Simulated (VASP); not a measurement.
Method: r2SCAN meta-GGA, VASP's PBE PAW potentials (set 64) (plane waves; VASP).

A VASP calculation is set up with these files.

File POSCAR:
```
K
1.0
 -2.6400000000   2.6400000000   2.6400000000
  2.6400000000  -2.6400000000   2.6400000000
  2.6400000000   2.6400000000  -2.6400000000
K
1
Cart
  0.0000000000   0.0000000000   0.0000000000
```

**KPOINTS**
```
kpoints
0
gamma
  9 9 9
```

### INCAR
```
# general
SYSTEM  = K
PREC    = Accurate
ENCUT   = 480   # plane-wave cut-off (eV)
LREAL   = .False.   # projection in real space or not
LASPH   = .True.   # aspherical one-centre terms

# electronic loop
EDIFF   = 1E-6
NELM    = 100   # most electronic steps
ALGO    = Normal   # blocked Davidson
LMIXTAU = .True.

# smearing
ISMEAR  = 1   # Methfessel-Paxton
SIGMA   = 0.1   # width (eV)

# functional
METAGGA = R2SCAN

# ions
IBRION  = 2   # conjugate gradients
NSW     = 60   # most ionic steps
ISIF    = 3   # ions, shape and volume
EDIFFG  = -0.01

# output
LWAVE   = .False.
LCHARG  = .False.
```

POTCAR, in this order: K_sv (PBE.64 set). Program: vasp_std.

Output

### OSZICAR
```
       N       E                     dE             d eps       ncg     rms          rms(c)
DAV:   1     0.378684305206E+02    0.37868E+02   -0.36011E+03   560   0.821E+02
DAV:   2    -0.687916194322E+01   -0.44748E+02   -0.43480E+02   560   0.222E+02
DAV:   3    -0.835932600741E+01   -0.14802E+01   -0.14799E+01   992   0.340E+01
DAV:   4    -0.837386025004E+01   -0.14534E-01   -0.14542E-01   784   0.324E+00
DAV:   5    -0.837417739864E+01   -0.31715E-03   -0.31713E-03  1024   0.236E-01    0.207E+00
DAV:   6    -0.653761604214E+01    0.18366E+01   -0.15222E+00   568   0.119E+01    0.101E+00
DAV:   7    -0.600097601962E+01    0.53664E+00   -0.27364E-01   664   0.491E+00    0.636E-01
DAV:   8    -0.633999706064E+01   -0.33902E+00   -0.21608E-01   568   0.404E+00    0.355E-01
DAV:   9    -0.590152406860E+01    0.43847E+00   -0.17478E-01   560   0.362E+00    0.575E-02
DAV:  10    -0.602621454471E+01   -0.12469E+00   -0.51906E-02   648   0.262E+00    0.742E-02
DAV:  11    -0.602645397598E+01   -0.23943E-03   -0.17630E-03  1048   0.250E-01    0.909E-02
DAV:  12    -0.602138280403E+01    0.50712E-02   -0.61266E-03   560   0.127E+00    0.112E-01
DAV:  13    -0.601912932849E+01    0.22535E-02   -0.54945E-04   848   0.358E-01    0.124E-01
DAV:  14    -0.602142843592E+01   -0.22991E-02   -0.43690E-03   576   0.969E-01    0.346E-01
DAV:  15    -0.601451103735E+01    0.69174E-02   -0.16819E-02   584   0.147E+00    0.460E-01
DAV:  16    -0.601431543044E+01    0.19561E-03   -0.35227E-04   888   0.188E-01    0.456E-01
DAV:  17    -0.601598095589E+01   -0.16655E-02   -0.11529E-03   568   0.423E-01    0.371E-01
DAV:  18    -0.601578373676E+01    0.19722E-03   -0.56870E-05  1024   0.542E-02    0.360E-01
DAV:  19    -0.601570610134E+01    0.77635E-04   -0.70145E-06   704   0.337E-02    0.357E-01
DAV:  20    -0.601766333714E+01   -0.19572E-02   -0.11791E-02   584   0.111E+00    0.324E-01
DAV:  21    -0.601862750790E+01   -0.96417E-03   -0.40849E-04   880   0.227E-01    0.344E-01
DAV:  22    -0.601856388165E+01    0.63626E-04   -0.10111E-04   664   0.156E-01    0.295E-01
DAV:  23    -0.601250324884E+01    0.60606E-02   -0.51356E-03   560   0.781E-01    0.122E-01
DAV:  24    -0.601287637603E+01   -0.37313E-03   -0.31051E-04   880   0.182E-01    0.973E-02
DAV:  25    -0.601289235508E+01   -0.15979E-04   -0.10962E-05   840   0.243E-02    0.967E-02
DAV:  26    -0.601334434979E+01   -0.45199E-03   -0.10572E-04   576   0.101E-01    0.947E-02
DAV:  27    -0.601370770046E+01   -0.36335E-03   -0.24692E-04   608   0.187E-01    0.115E-01
DAV:  28    -0.601479601977E+01   -0.10883E-02   -0.66569E-04   584   0.338E-01    0.114E-01
DAV:  29    -0.601399161279E+01    0.80441E-03   -0.21705E-04   576   0.194E-01    0.102E-01
DAV:  30    -0.601350336804E+01    0.48824E-03   -0.31825E-04   616   0.212E-01    0.528E-02
DAV:  31    -0.601345293851E+01    0.50430E-04   -0.12274E-04   560   0.120E-01    0.185E-02
DAV:  32    -0.601347984961E+01   -0.26911E-04   -0.42935E-05   592   0.912E-02    0.739E-03
DAV:  33    -0.601350886696E+01   -0.29017E-04   -0.31703E-05   576   0.840E-02    0.540E-03
DAV:  34    -0.601351680511E+01   -0.79381E-05   -0.17210E-05   600   0.559E-02    0.583E-03
DAV:  35    -0.601350417114E+01    0.12634E-04   -0.11124E-05   576   0.416E-02    0.230E-03
DAV:  36    -0.601351031172E+01   -0.61406E-05   -0.53366E-06   576   0.337E-02    0.115E-03
DAV:  37    -0.601350932390E+01    0.98783E-06   -0.20442E-06   664   0.193E-02
   1 F= -.60135093E+01 E0= -.60134269E+01  d E =-.601351E+01
       N       E                     dE             d eps       ncg     rms          rms(c)
DAV:   1    -0.601776438476E+01   -0.42541E-02   -0.12289E-01   560   0.455E+00    0.387E-01
DAV:   2    -0.601488267330E+01    0.28817E-02   -0.10278E-02   776   0.118E+00    0.185E-01
DAV:   3    -0.601450384669E+01    0.37883E-03   -0.45430E-03   560   0.734E-01    0.789E-02
DAV:   4    -0.601580096954E+01   -0.12971E-02   -0.39318E-03   560   0.552E-01    0.606E-02
DAV:   5    -0.601644838891E+01   -0.64742E-03   -0.73708E-03   560   0.650E-01    0.174E-02
DAV:   6    -0.601427146330E+01    0.21769E-02   -0.11052E-03   560   0.265E-01    0.145E-02
DAV:   7    -0.601394196369E+01    0.32950E-03   -0.16448E-04   608   0.108E-01    0.844E-03
DAV:   8    -0.601390799337E+01    0.33970E-04   -0.26363E-05   760   0.485E-02    0.413E-03
DAV:   9    -0.601390641183E+01    0.15815E-05   -0.25203E-06   688   0.192E-02    0.285E-03
DAV:  10    -0.601390767478E+01   -0.12629E-05   -0.29715E-06   576   0.224E-02    0.159E-03
DAV:  11    -0.601390673092E+01    0.94386E-06   -0.46919E-07   608   0.808E-03
   2 F= -.60139067E+01 E0= -.60138254E+01  d E =-.397407E-03
       N       E                     dE             d eps       ncg     rms          rms(c)
DAV:   1    -0.604021586868E+01   -0.26308E-01   -0.82886E-01   560   0.118E+01    0.103E+00
DAV:   2    -0.602116151637E+01    0.19054E-01   -0.69592E-02   776   0.306E+00    0.484E-01
DAV:   3    -0.601607679206E+01    0.50847E-02   -0.27359E-02   560   0.183E+00    0.214E-01
DAV:   4    -0.602054647046E+01   -0.44697E-02   -0.14049E-02   568   0.113E+00    0.158E-01
DAV:   5    -0.597414147674E+01    0.46405E-01   -0.55516E-03   568   0.112E+00    0.431E-02
DAV:   6    -0.601950859426E+01   -0.45367E-01   -0.66587E-03   568   0.128E+00    0.166E-02
DAV:   7    -0.601460430361E+01    0.49043E-02   -0.36314E-03   568   0.738E-01    0.240E-02
DAV:   8    -0.601444855741E+01    0.15575E-03   -0.80498E-04   624   0.222E-01    0.277E-02
DAV:   9    -0.601438869101E+01    0.59866E-04   -0.61408E-05   656   0.590E-02    0.281E-02
DAV:  10    -0.601442078390E+01   -0.32093E-04   -0.17321E-05   728   0.411E-02    0.309E-02
DAV:  11    -0.601439061004E+01    0.30174E-04   -0.31130E-05   576   0.735E-02    0.137E-02
DAV:  12    -0.601439632917E+01   -0.57191E-05   -0.46137E-05   568   0.807E-02    0.867E-03
DAV:  13    -0.601438744947E+01    0.88797E-05   -0.81573E-06   600   0.246E-02    0.745E-03
DAV:  14    -0.601438999414E+01   -0.25447E-05   -0.67201E-07   704   0.713E-03    0.682E-03
DAV:  15    -0.601439733669E+01   -0.73425E-05   -0.13413E-06   592   0.107E-02    0.576E-03
DAV:  16    -0.601440591604E+01   -0.85794E-05   -0.19436E-06   576   0.180E-02    0.395E-03
DAV:  17    -0.601439617713E+01    0.97389E-05   -0.14506E-05   592   0.370E-02    0.804E-04
DAV:  18    -0.601439744555E+01   -0.12684E-05   -0.81384E-07   656   0.915E-03    0.138E-03
DAV:  19    -0.601439805924E+01   -0.61369E-06   -0.42168E-07   584   0.719E-03
   3 F= -.60143981E+01 E0= -.60143194E+01  d E =-.888735E-03
```

**OUTCAR**
```
------------------------ aborting loop because EDIFF is reached ----------------------------------------
  FORCE on cell =-STRESS in cart. coord.  units (eV):
  Direction    XX          YY          ZZ          XY          YZ          ZX
  --------------------------------------------------------------------------------------
  Total        0.0045961      0.0045961      0.0045961     -0.0000000     -0.0000000      0.0000000
  in kB        0.0971080      0.0971080      0.0971080     -0.0000000     -0.0000000      0.0000000
  external PRESSURE =       0.0971080 kB  Pullay stress =       0.0000000 kB
  volume of cell :       75.83
      direct lattice vectors                 reciprocal lattice vectors
    -2.666425878  2.666425878  2.666425878     0.000000000  0.187516932  0.187516932
     2.666425878 -2.666425878  2.666425878     0.187516932  0.000000000  0.187516932
     2.666425878  2.666425878 -2.666425878     0.187516932  0.187516932  0.000000000
 POSITION                                       TOTAL-FORCE (eV/Angst)
 -----------------------------------------------------------------------------------
      0.00000     -0.00000      0.00000         0.000000      0.000000      0.000000
 -----------------------------------------------------------------------------------
    total drift:                               -0.000000     -0.000000      0.000000
  FREE ENERGIE OF THE ION-ELECTRON SYSTEM (eV)
  ---------------------------------------------------
  free  energy   TOTEN  =        -6.0143980592 eV

  energy  without entropy=       -6.0141619398  energy(sigma->0) =       -6.01431935

 reached required accuracy - stopping structural energy minimisation
```
(Selected blocks of OUTCAR.)

File CONTCAR:
```
K
   1.00000000000000
    -2.6664258782491745    2.6664258782491745    2.6664258782491745
     2.6664258782491745   -2.6664258782491745    2.6664258782491745
     2.6664258782491745    2.6664258782491745   -2.6664258782491745
  K
     1
Direct
     0.0000000000000000    0.0000000000000000    0.0000000000000000
```

OUTCAR:
```
 val. band max:       -0.2034698455   @ k =  -0.3333   0.4444   0.1111

 cond. band min:      -0.0719010891   @ k =   0.4444   0.0000   0.0000


 Fermi energy:        -0.1463974607

 k-point     1 :       0.0000    0.0000    0.0000
  band No.  band energies     occupation
      1     -33.8059      2.00000
      2     -16.4784      2.00000
      3     -16.4784      2.00000
      4     -16.4784      2.00000
      5      -2.3944      2.00000
      6       4.5936      0.00000
      7       4.5936      0.00000
      8       4.5936      0.00000

 k-point     2 :       0.1111    0.0000    0.0000
  band No.  band energies     occupation
      1     -33.8055      2.00000
      2     -16.4858      2.00000
      3     -16.4808      2.00000
      4     -16.4784      2.00000
      5      -2.2350      2.00000
      6       4.2944      0.00000
      7       4.3775      0.00000
      8       4.7176      0.00000

 k-point     3 :       0.2222    0.0000    0.0000
  band No.  band energies     occupation
      1     -33.8044      2.00000
      2     -16.5044      2.00000
      3     -16.4870      2.00000
      4     -16.4784      2.00000
      5      -1.7683      2.00000
      6       3.3291      0.00000
      7       3.9502      0.00000
      8       5.0842      0.00000

 k-point     4 :       0.3333    0.0000    0.0000
  band No.  band energies     occupation
      1     -33.8032      2.00000
      2     -16.5254      2.00000
      3     -16.4940      2.00000
      4     -16.4784      2.00000
      5      -1.0285      2.00000
      6       2.1825      0.00000
      7       3.5783      0.00000
      8       5.3880      0.00000

 k-point     5 :       0.4444    0.0000    0.0000
  band No.  band energies     occupation
      1     -33.8023      2.00000
      2     -16.5389      2.00000
      3     -16.4985      2.00000
      4     -16.4784      2.00000
      5      -0.0719      0.05080
      6       1.0272     -0.00000
      7       3.3743      0.00000
...
```

Energy and stress use the plane-wave basis of the starting cell.

The crystal is elemental K in the bcc structure, a metal: the valence and conduction band edges in OUTCAR are only the mesh's levels on either side of the Fermi energy, not a band gap. This run relaxes it. Symmetry was kept, so distortions that lower it aren't found.
